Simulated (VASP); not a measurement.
Level of theory: modified Becke-Johnson potential (mBJ), VASP's PBE PAW potentials (set 64) (plane waves; VASP).

Input for VASP

KPOINTS:
```
Automatic mesh
0
Gamma
5 7 7
0 0 0
```

POSCAR:
```
SiC
1
    4.3164000000     0.0000000000     0.0000000000
    0.0000000000     3.0521561400     0.0000000000
    0.0000000000     0.0000000000     3.0910236672
Si C
2 2
Direct
  0.0006697881   0.0000000000   0.0000000000
  0.5006697881   0.5000000000   0.5000000000
  0.2493302119   0.0000000000   0.5000000000
  0.7493302119   0.5000000000   0.0000000000
```

**KPOINTS_OPT**
```
k-points along high-symmetry lines
15
Line-mode
Reciprocal
  0.000000   0.000000   0.000000 ! GAMMA
  0.500000   0.500000   0.000000 ! S

  0.000000   0.000000   0.000000 ! GAMMA
  0.000000   0.000000   0.500000 ! Z

  0.000000   0.000000   0.000000 ! GAMMA
  0.500000   0.000000   0.000000 ! X

  0.000000   0.000000   0.000000 ! GAMMA
  0.000000   0.500000   0.000000 ! Y

  0.000000   0.000000   0.000000 ! GAMMA
  0.500000   0.000000   0.500000 ! U

  0.000000   0.000000   0.000000 ! GAMMA
  0.000000   0.500000   0.500000 ! T

  0.500000   0.500000   0.000000 ! S
  0.500000   0.500000   0.500000 ! R

  0.000000   0.000000   0.500000 ! Z
  0.500000   0.500000   0.500000 ! R
```

INCAR:
```
# general
SYSTEM =SiC
PREC   =Accurate
ENCUT  =520
LREAL  =.False.
LASPH  =.True.

# electronic loop
EDIFF  =1E-6
NELM   =200
ALGO   =Normal
LMIXTAU=.True.

# smearing
ISMEAR =0
SIGMA  =0.05

# functional
METAGGA=MBJ

# ions
ISIF   =0

# output
LWAVE  =.False.
LCHARG =.False.
LORBIT =11
```

POTCAR, in this order: Si C (PBE.64 set). Program: vasp_std. Read from the step before: WAVECAR.

Output

**OUTCAR**
```
 ion  position               nearest neighbor table
   1  0.001  0.000  0.000-   4 1.87   4 1.87   3 1.88   3 1.88   2 3.06   2 3.06   2 3.06   2 3.06
                             2 3.06   2 3.06   2 3.06   2 3.06
   2  0.501  0.500  0.500-   3 1.87   3 1.87   4 1.88   4 1.88   1 3.06   1 3.06   1 3.06   1 3.06
                             1 3.06   1 3.06   1 3.06   1 3.06
   3  0.249  0.000  0.500-   2 1.87   2 1.87   1 1.88   1 1.88
   4  0.749  0.500  0.000-   1 1.87   1 1.87   2 1.88   2 1.88
  LATTYP: Found a simple orthorhombic cell.
 ALAT       =     3.0521561400
 B/A-ratio  =     1.0127344492
 C/A-ratio  =     1.4142133633
 Subroutine PRICEL returns following result:
  LATTYP: Found a body centered orthorhombic cell.
 ALAT       =     3.0521561400
 B/A-ratio  =     1.0127344492
 C/A-ratio  =     1.4142133633
 Subroutine GETGRP returns: Found  4 space group operations
The static configuration has the point symmetry C_2v.
The dynamic configuration has the point symmetry C_2v.
 Subroutine INISYM returns: Found  4 space group operations
 Subroutine IBZKPT returns following result:
 Found     48 irreducible k-points:

 Following reciprocal coordinates:
            Coordinates               Weight
  0.000000  0.000000  0.000000      1.000000
  0.200000  0.000000  0.000000      2.000000
  0.400000  0.000000  0.000000      2.000000
  0.000000  0.142857  0.000000      2.000000
  0.200000  0.142857  0.000000      4.000000
  0.400000  0.142857  0.000000      4.000000
  0.000000  0.285714  0.000000      2.000000
  0.200000  0.285714  0.000000      4.000000
  0.400000  0.285714  0.000000      4.000000
  0.000000  0.428571  0.000000      2.000000
  0.200000  0.428571  0.000000      4.000000
  0.400000  0.428571  0.000000      4.000000
  0.000000  0.000000  0.142857      2.000000
  0.200000  0.000000  0.142857      4.000000
  0.400000  0.000000  0.142857      4.000000
  0.000000  0.142857  0.142857      4.000000
  0.200000  0.142857  0.142857      8.000000
  0.400000  0.142857  0.142857      8.000000
  0.000000  0.285714  0.142857      4.000000
  0.200000  0.285714  0.142857      8.000000
  0.400000  0.285714  0.142857      8.000000
  0.000000  0.428571  0.142857      4.000000
  0.200000  0.428571  0.142857      8.000000
  0.400000  0.428571  0.142857      8.000000
  0.000000  0.000000  0.285714      2.000000
  0.200000  0.000000  0.285714      4.000000
  0.400000  0.000000  0.285714      4.000000
  0.000000  0.142857  0.285714      4.000000
  0.200000  0.142857  0.285714      8.000000
  0.400000  0.142857  0.285714      8.000000
  0.000000  0.285714  0.285714      4.000000
  0.200000  0.285714  0.285714      8.000000
  0.400000  0.285714  0.285714      8.000000
  0.000000  0.428571  0.285714      4.000000
  0.200000  0.428571  0.285714      8.000000
  0.400000  0.428571  0.285714      8.000000
  0.000000  0.000000  0.428571      2.000000
  0.200000  0.000000  0.428571      4.000000
  0.400000  0.000000  0.428571      4.000000
  0.000000  0.142857  0.428571      4.000000
   k-points           NKPTS =     48   k-points in BZ     NKDIM =     48   number of bands    NBANDS=     12
   number of dos      NEDOS =    301   number of ions     NIONS =      4
   total plane-waves  NPLWV =  18432
   dimension x,y,z NGX =    32 NGY =   24 NGZ =   24
   dimension x,y,z NGXF=    64 NGYF=   48 NGZF=   48
   ions per type =               2   2
   PREC   = accura    normal or accurate (medium, high low for compatibility)
   ISTART =      1    job   : 0-new  1-cont  2-samecut
   ICHARG =      0    charge: 1-file 2-atom 10-const
   ISPIN  =      1    spin polarized calculation?
...
```

File OSZICAR:
```
       N       E                     dE             d eps       ncg     rms          rms(c)
DAV:   1     0.443838922189E+02    0.44384E+02   -0.38435E+00  1152   0.206E+01    0.420E+00
DAV:   2     0.443386554681E+02   -0.45237E-01   -0.16954E+00  1152   0.146E+01    0.321E+00
DAV:   3     0.448238579416E+02    0.48520E+00   -0.29096E-02  1444   0.164E+00    0.194E+00
DAV:   4     0.457431102359E+02    0.91925E+00   -0.38987E-01  1364   0.535E+00    0.123E+00
DAV:   5     0.457764228290E+02    0.33313E-01   -0.50910E-02  1296   0.167E+00    0.990E-01
DAV:   6     0.458868337751E+02    0.11041E+00   -0.57622E-03  1264   0.762E-01    0.690E-01
DAV:   7     0.460520302349E+02    0.16520E+00   -0.10035E-02  1244   0.899E-01    0.111E-01
DAV:   8     0.460850897381E+02    0.33060E-01   -0.10796E-03  1420   0.262E-01    0.532E-02
DAV:   9     0.460771191227E+02   -0.79706E-02   -0.28250E-04  1308   0.149E-01    0.700E-02
DAV:  10     0.461093090835E+02    0.32190E-01   -0.20890E-04  1200   0.166E-01    0.744E-02
DAV:  11     0.461266573246E+02    0.17348E-01   -0.25564E-04  1292   0.152E-01    0.355E-02
DAV:  12     0.461241600626E+02   -0.24973E-02   -0.10499E-05  1420   0.272E-02    0.228E-02
DAV:  13     0.461204185426E+02   -0.37415E-02   -0.41392E-06  1272   0.259E-02    0.166E-02
DAV:  14     0.461217329311E+02    0.13144E-02   -0.12928E-05  1260   0.332E-02    0.125E-02
DAV:  15     0.461194401908E+02   -0.22927E-02   -0.13823E-06   860   0.115E-02    0.504E-03
DAV:  16     0.461193188259E+02   -0.12136E-03   -0.15824E-07   652   0.447E-03    0.397E-03
DAV:  17     0.461186028109E+02   -0.71602E-03   -0.13202E-07   644   0.306E-03    0.210E-03
DAV:  18     0.461181987810E+02   -0.40403E-03   -0.12464E-07   628   0.341E-03    0.953E-04
DAV:  19     0.461178678514E+02   -0.33093E-03   -0.22242E-08   632   0.134E-03    0.254E-04
DAV:  20     0.461177088307E+02   -0.15902E-03   -0.11019E-08   628   0.122E-03    0.154E-04
DAV:  21     0.461176487227E+02   -0.60108E-04   -0.20481E-09   616   0.522E-04    0.140E-04
DAV:  22     0.461176073016E+02   -0.41421E-04   -0.30613E-10   624   0.183E-04    0.740E-05
DAV:  23     0.461175784063E+02   -0.28895E-04   -0.14869E-10   624   0.144E-04    0.295E-05
DAV:  24     0.461175763603E+02   -0.20460E-05   -0.12414E-10   624   0.921E-05    0.160E-05
DAV:  25     0.461175783123E+02    0.19520E-05   -0.27287E-11   624   0.503E-05    0.159E-05
DAV:  26     0.461175789138E+02    0.60147E-06   -0.32777E-12   624   0.175E-05
   1 F= 0.46117579E+02 E0= 0.46117579E+02  d E =-.110015E-15
       N       E                     dE             ncg
       N       E                     dE             ncg
       N       E                     dE             ncg
```

File OUTCAR:
```
------------------------ aborting loop because EDIFF is reached ----------------------------------------
  volume of cell :       40.72
      direct lattice vectors                 reciprocal lattice vectors
     4.316400000  0.000000000  0.000000000     0.231674544  0.000000000  0.000000000
     0.000000000  3.052156140  0.000000000     0.000000000  0.327637235  0.000000000
     0.000000000  0.000000000  3.091023667     0.000000000  0.000000000  0.323517419
  FREE ENERGIE OF THE ION-ELECTRON SYSTEM (eV)
  ---------------------------------------------------
  free  energy   TOTEN  =        46.1175789138 eV

  energy  without entropy=       46.1175789138  energy(sigma->0) =       46.11757891

     CMBJ =    1.0000

     CMBJA=   -0.0120

     CMBJB=    1.0230

     CMBJE=    0.5000

    CMBJ =    1.2098

 total charge

# of ion       s       p       d       tot
------------------------------------------
    1        0.625   0.941   0.000   1.566
    2        0.625   0.941   0.000   1.566
    3        0.864   1.742   0.000   2.606
    4        0.864   1.742   0.000   2.606
--------------------------------------------------
tot          2.979   5.365   0.000   8.344
```
(Selected blocks of OUTCAR.)

OUTCAR:
```
 val. band max:        8.1161073194   @ k =   0.0000   0.0000   0.0000

 cond. band min:      10.3532305814   @ k =   0.0000   0.0000   0.0000


 Fermi energy:         8.3792672538

 k-point     1 :       0.0000    0.0000    0.0000
  band No.  band energies     occupation
      1      -7.6092      2.00000
      2      -2.7863      2.00000
      3       0.4225      2.00000
      4       4.6951      2.00000
      5       4.9184      2.00000
      6       7.9896      2.00000
      7       8.0991      2.00000
      8       8.1161      2.00000
      9      10.3532      0.00000
     10      13.1908      0.00000
     11      15.2207      0.00000
     12      16.0548      0.00000

 k-point     2 :       0.2000    0.0000    0.0000
  band No.  band energies     occupation
      1      -7.3486      2.00000
      2      -3.8176      2.00000
      3       1.6448      2.00000
      4       4.9158      2.00000
      5       5.1351      2.00000
      6       7.3501      2.00000
      7       7.5064      2.00000
      8       7.6549      2.00000
      9      10.8332      0.00000
     10      13.5199      0.00000
     11      15.3243      0.00000
     12      16.1164      0.00000

 k-point     3 :       0.4000    0.0000    0.0000
  band No.  band energies     occupation
      1      -6.5795      2.00000
      2      -5.3509      2.00000
      3       3.6978      2.00000
      4       5.5518      2.00000
      5       5.6917      2.00000
      6       5.7585      2.00000
      7       6.5034      2.00000
      8       6.6864      2.00000
      9      12.1717      0.00000
     10      13.9002      0.00000
     11      14.5500      0.00000
     12      16.1294      0.00000

 k-point     4 :       0.0000    0.1429    0.0000
  band No.  band energies     occupation
      1      -7.3430      2.00000
      2      -2.7316      2.00000
      3       0.6235      2.00000
      4       3.7512      2.00000
      5       4.8989      2.00000
      6       6.9930      2.00000
...
```

mBJ is a potential without an energy functional, so only the levels count.

The compound is SiC in the zinc blende structure. This cell is a (110) film, run as a bulk crystal without vacuum and held at an in-plane strain of -1 % and -1 %. Its four-atom cell folds the X point along the first axis onto Γ, so the conduction band minimum printed at Γ is the folded X valley: the gap is indirect in the primitive cell's zone.
